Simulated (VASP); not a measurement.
# BaCa3 (Pm-3m) in VASP: single point with PBE

Aim: the single point of BaCa3 with PBE.

All numbers are computed with VASP 6.6.1; they aren't measurements. Logs are shortened: lines on timing, memory, paths and dates and some standing lists are left out, and cuts for length are marked.

### Step 1. The cell of the first run

Symmetry: Pm-3m, No. 221, cubic system. Conventional cell: a = 5.738 Å, b = 5.738 Å, c = 5.738 Å, α = 90.00°, β = 90.00°, γ = 90.00°. Within 5.3 Å of Ba (site symmetry m-3m) lie 12 Ca at 4.06 Å. Within 5.3 Å of Ca (site symmetry 4/mmm) lie 4 Ba at 4.06 Å and 8 Ca at 4.06 Å.

### Step 2. Single point, PBE

The input, POSCAR:

```
BaCa3
1.0
    5.7375634405      0.0000000000      0.0000000000
    0.0000000000      5.7375634405      0.0000000000
    0.0000000000      0.0000000000      5.7375634405
Ba Ca
1 3
Direct
    0.5000000000      0.5000000000      0.5000000000
    0.5000000000      0.0000000000      0.0000000000
    0.0000000000      0.5000000000      0.0000000000
    0.0000000000      0.0000000000      0.5000000000
```

The input, INCAR.step1:

```
PREC = Accurate ; ENCUT = 520
EDIFF = 1E-6 ; ISMEAR = 0
SIGMA = 0.1 ; LREAL = F
LASPH = T ; NELM = 100
ALGO = Normal ; ISIF = 2
LWAVE = F ; LCHARG = T
GGA = PE ; NBANDS = 28
```

The input, KPOINTS.step1:

```
regular mesh
0
Gamma
  8 8 8
```

The input, INCAR.step2:

```
PREC = Accurate ; ENCUT = 520
EDIFF = 1E-6 ; ISMEAR = -5
SIGMA = 0.1 ; LREAL = F
LASPH = T ; NELM = 100
ALGO = Normal ; ISIF = 2
LWAVE = F ; LCHARG = F
GGA = PE ; LORBIT = 11
NEDOS = 2001 ; ICHARG = 11
```

The input, KPOINTS.step2:

```
regular mesh
0
Gamma
  12 12 12
```

Potentials or basis: VASP PAW PBE potentials, release 64 (Ba_sv, Ca_sv).

Run with:

```bash
$ cat potpaw_PBE.64/Ba_sv/POTCAR potpaw_PBE.64/Ca_sv/POTCAR > POTCAR
$ cp INCAR.step1 INCAR
$ cp KPOINTS.step1 KPOINTS
$ mpirun -np 1 vasp_std > vasp.out
$ cp INCAR.step2 INCAR
$ cp KPOINTS.step2 KPOINTS
$ mpirun -np 1 vasp_std > vasp.out
```

OUTCAR:

```text
PREC = Accurate
   ENCUT = 520
   EDIFF = 1E-6
   ISMEAR = -5
   LREAL = F
   LASPH = T
   NELM = 100
   ISIF = 2
   GGA = PE
   LORBIT = 11
   ICHARG = 11

 ion  position               nearest neighbor table
   1  0.500  0.500  0.500-
   2  0.500  0.000  0.000-
   3  0.000  0.500  0.000-
   4  0.000  0.000  0.500-

  LATTYP: Found a simple cubic cell.
 ALAT       =     5.7375634405

  Lattice vectors:

 A1 = (   5.7375634405,   0.0000000000,   0.0000000000)
 A2 = (   0.0000000000,   5.7375634405,   0.0000000000)
 A3 = (   0.0000000000,   0.0000000000,   5.7375634405)

Analysis of symmetry for initial positions (statically):
=====================================================================
 Subroutine PRICEL returns:
 Original cell was already a primitive cell.

 Routine SETGRP: Setting up the symmetry group for a
 simple cubic supercell.

 Subroutine GETGRP returns: Found 48 space group operations
 (whereof 48 operations were pure point group operations)
 out of a pool of 48 trial point group operations.

The static configuration has the point symmetry O_h .

Analysis of symmetry for dynamics (positions and initial velocities):
=====================================================================
 Subroutine PRICEL returns:
 Original cell was already a primitive cell.

 Routine SETGRP: Setting up the symmetry group for a
 simple cubic supercell.

 Subroutine GETGRP returns: Found 48 space group operations
 (whereof 48 operations were pure point group operations)
 out of a pool of 48 trial point group operations.

The dynamic configuration has the point symmetry O_h .

 Subroutine INISYM returns: Found 48 space group operations
 (whereof 48 operations are pure point group operations),
 and found     1 'primitive' translations

----------------------------------------------------------------------------------------

                                     Primitive cell

  volume of cell :     188.8785

  direct lattice vectors                    reciprocal lattice vectors
     5.737563440  0.000000000  0.000000000     0.174290012  0.000000000  0.000000000
     0.000000000  5.737563440  0.000000000     0.000000000  0.174290012  0.000000000
     0.000000000  0.000000000  5.737563440     0.000000000  0.000000000  0.174290012

  length of vectors
     5.737563440  5.737563440  5.737563440     0.174290012  0.174290012  0.174290012

  position of ions in fractional coordinates (direct lattice)
     0.500000000  0.500000000  0.500000000
     0.500000000  0.000000000  0.000000000
     0.000000000  0.500000000  0.000000000
     0.000000000  0.000000000  0.500000000

  ion indices of the primitive-cell ions
   primitive index   ion index
                 1           1
                 2           2
                 3           3
                 4           4

----------------------------------------------------------------------------------------

 KPOINTS: regular mesh

Automatic generation of k-mesh.
 Grid dimensions read from file:
 generate k-points for:   12   12   12

 Generating k-lattice:

  Cartesian coordinates                     Fractional coordinates (reciprocal lattice)
     0.014524168  0.000000000  0.000000000     0.083333333  0.000000000  0.000000000
     0.000000000  0.014524168  0.000000000     0.000000000  0.083333333  0.000000000
     0.000000000  0.000000000  0.014524168     0.000000000  0.000000000  0.083333333

  Length of vectors
     0.014524168  0.014524168  0.014524168

  Shift w.r.t. Gamma in fractional coordinates (k-lattice)
     0.000000000  0.000000000  0.000000000

 TETIRR: Found    854 inequivalent tetrahedra from    10368

 Subroutine IBZKPT returns following result:
 ===========================================

 Found     84 irreducible k-points:

 Following reciprocal coordinates:
            Coordinates               Weight
  0.000000  0.000000  0.000000      1.000000
  0.083333  0.000000  0.000000      6.000000
  0.166667  0.000000  0.000000      6.000000
  0.250000  0.000000  0.000000      6.000000
  0.333333  0.000000  0.000000      6.000000
  0.416667  0.000000  0.000000      6.000000
[... 16 lines left out ...]
  0.333333  0.333333  0.000000     12.000000
  0.416667  0.333333  0.000000     24.000000
 [... further k-points ...]
   k-points           NKPTS =     84   k-points in BZ     NKDIM =     84   number of bands    NBANDS=     24
   number of dos      NEDOS =   2001   number of ions     NIONS =      4
   total plane-waves  NPLWV = 110592
   dimension x,y,z NGX =    48 NGY =   48 NGZ =   48
   dimension x,y,z NGXF=    96 NGYF=   96 NGZF=   96
   ions per type =               1   3
   NGX,Y,Z   is equivalent  to a cutoff of  13.91, 13.91, 13.91 a.u.
   NGXF,Y,Z  is equivalent  to a cutoff of  27.82, 27.82, 27.82 a.u.
 SYSTEM =  unknown system
   PREC   = accura    normal or accurate (medium, high low for compatibility)
   ISTART =      0    job   : 0-new  1-cont  2-samecut
   ICHARG =     11    charge: 1-file 2-atom 10-const
   ISPIN  =      1    spin polarized calculation?
   LNONCOLLINEAR =      F non collinear calculations
   LSORBIT =      F    spin-orbit coupling
   LASPH  =      T    aspherical Exc in radial PAW
   ENCUT  =  520.0 eV  38.22 Ry    6.18 a.u.  10.67 10.67 10.67*2*pi/ulx,y,z
   NELM   =    100;   NELMIN=  2; NELMDL=  0     # of ELM steps
   EDIFF  = 0.1E-05   stopping-criterion for ELM
   LREAL  =      F    real-space projection
   EDIFFG = 0.1E-04   stopping-criterion for IOM
   NSW    =      0    number of steps for IOM
   IBRION =     -1    ionic relax: 0-MD 1-quasi-New 2-CG
   NFREE  =      0    steps in history (QN), initial steepest desc. (CG)
   ISIF   =      2    stress and relaxation
   ISYM   =      2    0-nonsym 1-usesym 2-fastsym
   POTIM  = 0.5000    time-step for ionic-motion
   TEBEG  =    0.0;   TEEND  =   0.0 temperature during run
   PSTRESS=    0.0 pullay stress
   NELECT =      40.0000    total number of electrons
   NUPDOWN=      -1.0000    fix difference up-down
   EMIN   =  10.00;   EMAX   =-10.00  energy-range for DOS
   EFERMI =   0.00;   METHOD = LEGACY
   ISMEAR =    -5;   SIGMA  =   0.10  broadening in eV -4-tet -1-fermi 0-gaus
   EFERMI_NEDOS =   21; number of points for ismear=-14 and -15
   IALGO  =     38    algorithm
   IMIX   =      4    mixing-type and parameters
     AMIX     =   0.40;   BMIX     =  1.00
     AMIX_MAG =   1.60;   BMIX_MAG =  1.00
  volume/ion in A,a.u.               =      47.22       318.65
  Fermi-wavevector in a.u.,A,eV,Ry     =   0.975815  1.844022 12.955661  0.952214
  Thomas-Fermi vector in A             =   2.106384
   LORBIT       =     11    0 simple, 1 ext, 2 COOP (PROOUT), +10 PAW based schemes
   GGA     = PE    functional components
   LHFCALC =     F    Hartree Fock is set to
   AEXX    =    0.0000 exact exchange contribution
   IVDW    =     0    specifies the selected vdW correction
   LEPSILON=     F    determine dielectric tensor
   LRPA    =     F    only Hartree local field effects (RPA)
 non-spin polarized calculation
 Fermi weights with tetrahedron method with Bloechl corrections
  energy-cutoff  :      520.00
  volume of cell :      188.88
 maximum number of plane-waves:      5122
 NGX is ok and might be reduce to    48

 number of electron      39.9999996 magnetization

 Free energy of the ion-electron system (eV)
  ---------------------------------------------------
  ext. energy  EPLUGINS =         0.00000000
  ---------------------------------------------------
  free energy    TOTEN  =        -7.57553357 eV

  energy without entropy =       -7.57553357  energy(sigma->0) =       -7.57553357

 E-fermi :   1.9303     XC(G=0):  -7.6475

 val. band max:        1.9167347773   @ k =   0.3333   0.0833   0.0833
 cond. band min:       1.9115261119   @ k =   0.4167   0.1667   0.1667
 fundamental gap:     -0.0052086653
 Fermi energy:         1.9302818069

 k-point     1 :       0.0000    0.0000    0.0000
  band No.  band energies     occupation
      1     -40.3461      2.00000
      2     -40.3381      2.00000
      3     -40.3381      2.00000
      4     -26.5842      2.00000
      5     -21.3547      2.00000
      6     -21.3547      2.00000
[... 16 lines left out ...]
     23       2.2263      0.00000
     24       3.0721      0.00000

 k-point     2 :       0.0833    0.0000    0.0000
  band No.  band energies     occupation
      1     -40.3460      2.00000
      2     -40.3383      2.00000
      3     -40.3382      2.00000
      4     -26.5842      2.00000
      5     -21.3541      2.00000
      6     -21.3541      2.00000
[... 16 lines left out ...]
     23       2.2485      0.00000
     24       3.0603      0.00000

 k-point     3 :       0.1667    0.0000    0.0000
  band No.  band energies     occupation
      1     -40.3456      2.00000
      2     -40.3386      2.00000
      3     -40.3381      2.00000
      4     -26.5842      2.00000
      5     -21.3524      2.00000
      6     -21.3524      2.00000
[... 16 lines left out ...]
     23       2.3142      0.00000
     24       3.0258      0.00000
[... 514 lines left out ...]
 k-point    23 :       0.3333    0.3333    0.0000
  band No.  band energies     occupation
      1     -40.3430      2.00000
      2     -40.3401      2.00000
      3     -40.3392      2.00000
      4     -26.5838      2.00000
      5     -21.3505      2.00000
      6     -21.3380      2.00000
[... 16 lines left out ...]
     23       2.4132      0.00000
     24       2.9409      0.00000

 k-point    24 :       0.4167    0.3333    0.0000
  band No.  band energies     occupation
      1     -40.3424      2.00000
      2     -40.3405      2.00000
      3     -40.3394      2.00000
      4     -26.5838      2.00000
      5     -21.3503      2.00000
      6     -21.3401      2.00000
[... 16 lines left out ...]
     23       2.5191      0.00000
     24       2.8966      0.00000

 [... further k-points ...]

------------------------ aborting loop because EDIFF is reached ----------------------------------------

  FORCE on cell =-STRESS in cart. coord.  units (eV):
  Direction    XX          YY          ZZ          XY          YZ          ZX
  --------------------------------------------------------------------------------------
  -------------------------------------------------------------------------------------
  Total        0.0187993      0.0187993      0.0187993     -0.0000000     -0.0000000      0.0000000
  in kB        0.1594668      0.1594668      0.1594668     -0.0000000     -0.0000000      0.0000000
  external PRESSURE =       0.1594668 kB  Pullay stress =       0.0000000 kB

 VOLUME and BASIS-vectors are now :
 -----------------------------------------------------------------------------
  energy-cutoff  :      520.00
  volume of cell :      188.88
      direct lattice vectors                 reciprocal lattice vectors
     5.737563440  0.000000000  0.000000000     0.174290012  0.000000000  0.000000000
     0.000000000  5.737563440  0.000000000     0.000000000  0.174290012  0.000000000
     0.000000000  0.000000000  5.737563440     0.000000000  0.000000000  0.174290012

 POSITION                                       TOTAL-FORCE (eV/Angst)
 -----------------------------------------------------------------------------------
      2.86878      2.86878      2.86878         0.000000      0.000000      0.000000
      2.86878      0.00000      0.00000         0.000000      0.000000      0.000000
      0.00000      2.86878      0.00000         0.000000      0.000000      0.000000
      0.00000      0.00000      2.86878         0.000000      0.000000      0.000000
 -----------------------------------------------------------------------------------
    total drift:                                0.000000      0.000000      0.000000

  FREE ENERGIE OF THE ION-ELECTRON SYSTEM (eV)
  ---------------------------------------------------
  free  energy   TOTEN  =        -7.5755335685 eV

  energy  without entropy=       -7.5755335685  energy(sigma->0) =       -7.57553357

 total charge

# of ion       s       p       d       tot
------------------------------------------
    1        2.057   5.550   0.329   7.936
    2        2.091   5.827   0.148   8.066
    3        2.091   5.827   0.148   8.066
    4        2.091   5.827   0.148   8.066
--------------------------------------------------
tot          8.329  23.031   0.774  32.134
```

Wall time 3.8 min (1 thread of Intel Xeon 6975P-C (Granite Rapids), shared host); peak memory 0.55 GiB.

What came out:

```
Valence electrons inside the program's atomic spheres : Ba 7.94; Ca 8.07
```

Levels at points of the mesh, in eV from the Fermi level:
```csv
k point,band 17,band 18,band 19,band 20,band 21,band 22,band 23,band 24
"(0.00, 0.00, 0.00)",-3.73,-0.86,-0.86,-0.17,0.30,0.30,0.30,1.14
"(0.50, 0.00, 0.00)",-2.44,-2.37,-0.26,0.28,0.28,0.38,0.95,0.97
"(0.50, 0.50, 0.00)",-1.78,-1.20,-1.20,-1.07,0.55,0.55,0.77,1.16
"(0.50, 0.50, 0.50)",-1.33,-1.33,-1.33,-0.36,-0.24,0.35,0.35,0.35
```

Caveat: spin-orbit coupling is left out, which moves the levels of the heavy elements; tetrahedron occupations give inexact forces and stress in metals.
